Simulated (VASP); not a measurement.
# LaN (I-4m2) in VASP: a series of runs

The runs below take LaN through single point, with PBE, r2SCAN.

All numbers are computed with VASP 6.6.1; they aren't measurements. Logs are shortened: lines on timing, memory, paths and dates and some standing lists are left out, and cuts for length are marked.

## Step 1: The cell of the first run

The structure is tetragonal, space group I-4m2 (No. 119). Conventional cell: a = 3.963 Å, b = 3.963 Å, c = 5.923 Å, α = 90.00°, β = 90.00°, γ = 90.00°. Within 3.3 Å of La (site symmetry -4m2) lie 4 N at 2.47 Å. Within 3.3 Å of N (site symmetry -4m2) lie 4 La at 2.47 Å.

## Step 2: Single point, PBE (uniaxial x strain +5.7%)

File INCAR:

```
  ALGO = Normal
  EDIFF = 1E-6
  ENCUT = 600
  GGA = PE
  GGA_COMPAT = F
  ISIF = 2
  ISMEAR = -1
  LASPH = T
  LCHARG = T
  LELF = T
  LMAXMIX = 6
  LREAL = F
  LVHAR = T
  LWAVE = F
  NBANDS = 15
  NELM = 200
  PREC = Accurate
  SIGMA = 0.02
```

File KPOINTS:

```
k-points
0
Gamma
  8 8 8
```

File POSCAR:

```
LaN
1.0
    0.0000000000      2.8023844612      2.8023844612
    2.9612796601      0.0000000000      2.8023844612
    2.9612796601      2.8023844612      0.0000000000
La N
1 1
Direct
    0.0000000000      0.0000000000      0.0000000000
    0.2500000000      0.2500000000      0.2500000000
```

Potentials or basis: VASP PAW PBE potentials, release 64 (La, N).

Launch:

```console
cat potpaw_PBE.64/La/POTCAR potpaw_PBE.64/N/POTCAR > POTCAR
mpirun -np 1 vasp_std > vasp.out
```

OUTCAR:

```text
EDIFF = 1E-6
   ENCUT = 600
   GGA = PE
   ISIF = 2
   ISMEAR = -1
   LASPH = T
   LREAL = F
   NELM = 200
   PREC = Accurate

 ion  position               nearest neighbor table
   1  0.000  0.000  0.000-   2 2.47   2 2.47   2 2.47   2 2.47
   2  0.250  0.250  0.250-   1 2.47   1 2.47   1 2.47   1 2.47

  LATTYP: Found a body centered tetragonal cell.
 ALAT       =     3.9631701120
 C/A-ratio  =     1.4943994713

  Lattice vectors:

 A1 = (   2.9612796601,   0.0000000000,   2.8023844612)
 A2 = (   2.9612796601,   0.0000000000,  -2.8023844612)
 A3 = (  -2.9612796601,   2.8023844612,   0.0000000000)

Analysis of symmetry for initial positions (statically):
=====================================================================
 Subroutine PRICEL returns:
 Original cell was already a primitive cell.

 Routine SETGRP: Setting up the symmetry group for a
 body centered tetragonal supercell.

 Subroutine GETGRP returns: Found  8 space group operations
 (whereof  8 operations were pure point group operations)
 out of a pool of 16 trial point group operations.

The static configuration has the point symmetry D_2d.

Analysis of symmetry for dynamics (positions and initial velocities):
=====================================================================
 Subroutine PRICEL returns:
 Original cell was already a primitive cell.

 Routine SETGRP: Setting up the symmetry group for a
 body centered tetragonal supercell.

 Subroutine GETGRP returns: Found  8 space group operations
 (whereof  8 operations were pure point group operations)
 out of a pool of 16 trial point group operations.

The dynamic configuration has the point symmetry D_2d.

 Subroutine INISYM returns: Found  8 space group operations
 (whereof  8 operations are pure point group operations),
 and found     1 'primitive' translations

----------------------------------------------------------------------------------------

                                     Primitive cell

  volume of cell :      46.5120

  direct lattice vectors                    reciprocal lattice vectors
     0.000000000  2.802384461  2.802384461    -0.168845924  0.178419488  0.178419488
     2.961279660  0.000000000  2.802384461     0.168845924 -0.178419488  0.178419488
     2.961279660  2.802384461  0.000000000     0.168845924  0.178419488 -0.178419488

  length of vectors
     3.963170112  4.077074428  4.077074428     0.303604962  0.303604962  0.303604962

[... 88 lines left out ...]
   POTIM  = 0.5000    time-step for ionic-motion
   TEBEG  =    0.0;   TEEND  =   0.0 temperature during run
   PSTRESS=    0.0 pullay stress
   NELECT =      16.0000    total number of electrons
   NUPDOWN=      -1.0000    fix difference up-down
   EMIN   =  10.00;   EMAX   =-10.00  energy-range for DOS
   EFERMI =   0.00;   METHOD = LEGACY
   ISMEAR =    -1;   SIGMA  =   0.02  broadening in eV -4-tet -1-fermi 0-gaus
   EFERMI_NEDOS =   21; number of points for ismear=-14 and -15
   IALGO  =     38    algorithm
   IMIX   =      4    mixing-type and parameters
     AMIX     =   0.40;   BMIX     =  1.00
     AMIX_MAG =   1.60;   BMIX_MAG =  1.00
  volume/ion in A,a.u.               =      23.26       156.94
  Fermi-wavevector in a.u.,A,eV,Ry     =   1.147079  2.167664 17.902403  1.315789
  Thomas-Fermi vector in A             =   2.283760
   LORBIT       =      0    0 simple, 1 ext, 2 COOP (PROOUT), +10 PAW based schemes
   GGA     = PE    functional components
   LHFCALC =     F    Hartree Fock is set to
   AEXX    =    0.0000 exact exchange contribution
   IVDW    =     0    specifies the selected vdW correction
   LEPSILON=     F    determine dielectric tensor
   LRPA    =     F    only Hartree local field effects (RPA)
 non-spin polarized calculation
  energy-cutoff  :      600.00
  volume of cell :       46.51
 maximum number of plane-waves:      1572
   NGX = 15   NGY = 17   NGZ = 17

 number of electron      15.9999999 magnetization

 Free energy of the ion-electron system (eV)
  ---------------------------------------------------
  ext. energy  EPLUGINS =         0.00000000
  ---------------------------------------------------
  free energy    TOTEN  =       -15.72118133 eV

  energy without entropy =      -15.72118133  energy(sigma->0) =      -15.72118133

 E-fermi :   6.0652     XC(G=0):  -9.3345

 val. band max:        5.6009829793   @ k =   0.5000   0.5000   0.0000
 cond. band min:       6.7182233554   @ k =   0.0000   0.0000   0.0000
 fundamental gap:      1.1172403762
 Fermi energy:         6.0651983218

 k-point     1 :       0.0000    0.0000    0.0000
  band No.  band energies     occupation
      1     -25.4575      2.00000
      2      -8.8763      2.00000
      3      -8.8673      2.00000
      4      -8.8673      2.00000
      5      -5.9129      2.00000
      6       3.7717      2.00000
      7       3.8614      2.00000
      8       3.8614      2.00000
      9       6.7182      0.00000
     10       9.1518      0.00000
     11       9.2764      0.00000
     12       9.2764      0.00000
     13       9.7336      0.00000
     14       9.7531      0.00000
[... 401 lines left out ...]
      2      -9.9171      2.00000
      3      -9.1116      2.00000
      4      -8.9285      2.00000
      5      -5.0716      2.00000
      6       3.9090      2.00000
      7       4.2646      2.00000
      8       4.4538      2.00000
      9       8.2197      0.00000
     10       9.0560      0.00000
     11       9.0673      0.00000
     12       9.3519      0.00000
     13       9.5337      0.00000
     14       9.6788      0.00000
     15       9.7825      0.00000

 [... further k-points ...]

------------------------ aborting loop because EDIFF is reached ----------------------------------------

  FORCE on cell =-STRESS in cart. coord.  units (eV):
  Direction    XX          YY          ZZ          XY          YZ          ZX
  --------------------------------------------------------------------------------------
  -------------------------------------------------------------------------------------
  Total       -1.5925994     -1.0741403     -1.0741403      0.0000000      0.0000000     -0.0000000
  in kB      -54.8595550    -37.0004274    -37.0004274      0.0000000      0.0000000     -0.0000000
  external PRESSURE =     -42.9534700 kB  Pullay stress =       0.0000000 kB

 VOLUME and BASIS-vectors are now :
 -----------------------------------------------------------------------------
  energy-cutoff  :      600.00
  volume of cell :       46.51
      direct lattice vectors                 reciprocal lattice vectors
     0.000000000  2.802384461  2.802384461    -0.168845924  0.178419488  0.178419488
     2.961279660  0.000000000  2.802384461     0.168845924 -0.178419488  0.178419488
     2.961279660  2.802384461  0.000000000     0.168845924  0.178419488 -0.178419488

 POSITION                                       TOTAL-FORCE (eV/Angst)
 -----------------------------------------------------------------------------------
      0.00000      0.00000      0.00000        -0.000000      0.000000      0.000000
      1.48064      1.40119      1.40119         0.000000     -0.000000     -0.000000
 -----------------------------------------------------------------------------------
    total drift:                                0.000000      0.000000      0.000000

  FREE ENERGIE OF THE ION-ELECTRON SYSTEM (eV)
  ---------------------------------------------------
  free  energy   TOTEN  =       -15.7211813274 eV

  energy  without entropy=      -15.7211813274  energy(sigma->0) =      -15.72118133
```

stdout:

```text
POSCAR found type information on POSCAR LaN
 POSCAR found :  2 types and       2 ions
 scaLAPACK will be used
 LDA part: xc-table for (Slater+PW92), standard interpolation
 POSCAR, INCAR and KPOINTS ok, starting setup
 FFT: planning ... GRIDC
 FFT: planning ... GRID_SOFT
 FFT: planning ... GRID
 WAVECAR not read
 entering main loop
```

It took 56 s on 1 thread of Intel Xeon (Emerald Rapids), shared host; peak memory 0.24 GiB.

What came out:

```yaml
Free_energy: -15.7212 eV
Pressure: -4.3 GPa
Band_gap_on_the_k_mesh: 1.12 eV (least direct gap 2.04 eV)
```

Caveat: the cell differs from its parent crystal (uniaxial x strain +5.7%); the cell stands under tension; the structure was generated, so it needn't be the stable form of LaN; spin-orbit coupling is left out, which moves the levels of the heavy elements.

## Step 3: Single point, r2SCAN (epitaxial xy strain -2.0%)

File POSCAR:

```
LaN
1.0
    0.0000000000      2.7452158182      2.8905205490
    2.7452158182      0.0000000000      2.8905205490
    2.7452158182      2.7452158182      0.0000000000
La N
1 1
Direct
    0.0000000000      0.0000000000      0.0000000000
    0.2500000000      0.2500000000      0.2500000000
```

File INCAR.step1:

```
PREC     = Accurate       # precision mode
ENCUT    = 660            # plane-wave cutoff, eV
ISMEAR   = 0              # smearing method
SIGMA    = 0.01           # smearing width, eV
LREAL    = False          # projectors in reciprocal space
LASPH    = True           # aspherical terms in the spheres
NELM     = 200            # most SCF steps
NBANDS   = 15             # bands
GGA      = PE             # functional
ALGO     = Normal         # electronic algorithm
EDIFF    = 1E-5           # SCF threshold, eV
LWAVE    = True           # write WAVECAR
LCHARG   = False          # write CHGCAR
GGA_COMPAT= False        
LMAXMIX  = 6              # l up to which the mixer works
```

File INCAR.step2:

```
PREC     = Accurate       # precision mode
ENCUT    = 660            # plane-wave cutoff, eV
EDIFF    = 1E-6           # SCF threshold, eV
ISMEAR   = 0              # smearing method
SIGMA    = 0.01           # smearing width, eV
LREAL    = False          # projectors in reciprocal space
LASPH    = True           # aspherical terms in the spheres
NELM     = 200            # most SCF steps
ALGO     = Normal         # electronic algorithm
ISIF     = 2              # what is computed and relaxed
LWAVE    = False          # write WAVECAR
LCHARG   = False          # write CHGCAR
METAGGA  = R2SCAN         # meta-GGA
LMIXTAU  = True         
NBANDS   = 15             # bands
ISTART   = 1            
GGA_COMPAT= False        
LMAXMIX  = 6              # l up to which the mixer works
```

File KPOINTS:

```
Automatic mesh
0
Gamma
  8 8 8
```

Potentials or basis: VASP PAW PBE potentials, release 64 (La, N).

Launch:

```console
cat potpaw_PBE.64/La/POTCAR potpaw_PBE.64/N/POTCAR > POTCAR
cp INCAR.step1 INCAR
mpirun -np 1 vasp_std > vasp.out
cp INCAR.step2 INCAR
mpirun -np 1 vasp_std > vasp.out
```

It took 2.7 min on 1 thread of Intel Xeon 8481C, shared host; peak memory 0.28 GiB.

It converged, with:

| Quantity | Value |
| --- | --- |
| Free energy | -41.8504 eV |
| Pressure | 0.6 GPa |
| Band gap on the k mesh | 1.50 eV (least direct gap 2.40 eV) |

Stress tensor (GPa, compression positive):
```
 1.00  0.00  0.00
 0.00  1.00  0.00
 0.00  0.00 -0.22
```

Levels at points of the mesh, in eV from the valence-band top:
```csv
k point,band 5,band 6,band 7,band 8,band 9,band 10,band 11,band 12
"(0.00, 0.00, 0.00)",-12.43,-2.14,-2.06,-2.06,1.50,4.21,4.37,4.37
"(0.50, 0.00, 0.00)",-11.16,-1.55,-1.40,-0.64,2.88,4.14,4.25,4.26
"(0.50, 0.50, 0.00)",-10.58,-2.58,-0.05,-0.05,2.34,3.56,4.54,4.68
"(0.50, 0.00, 0.50)",-10.80,-2.65,-0.10,0.00,2.55,3.79,4.47,4.70
```

Caveat: the cell differs from its parent crystal (epitaxial xy strain -2.0%); the structure was generated, so it needn't be the stable form of LaN; the PAW data sets were made with another functional, which shifts forces and pressure a little; spin-orbit coupling is left out, which moves the levels of the heavy elements. A k mesh can miss the band edges.
